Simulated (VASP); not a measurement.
Here is the system:

```yaml
crystal:
  lattice:
    - [1.84135, -3.18931, 0.00000]
    - [1.84135, 3.18931, 0.00000]
    - [0.00000, 0.00000, 6.54662]
  atoms:
    - { symbol: Zr, position: [0.00000, 0.00000, 0.00000] }
    - { symbol: S, position: [0.30982, 0.69018, 0.22160] }
    - { symbol: S, position: [0.66667, 0.33333, 0.77840] }
```

These are PBE GGA, VASP's PBE PAW potentials (set 64) (plane waves; VASP 6.6.1) values and carry that method's errors. Numerical set-up: 480 eV cut-off, 8×8×4 Γ-centred mesh, Gaussian smearing of 0.050 eV, potentials Zr_sv S.

Without a dispersion term in the relaxation, distances and binding between the weakly bound layers, chains or molecules are unreliable, and so is what depends on them.

Predict the energy per atom (σ→0), largest force.

- energy per atom (σ→0): -7.129 eV/atom
- largest force: 0.776 eV/Å

The compound is ZrS2 in the 1T layered structure. This cell was strained or had an atom moved on purpose.
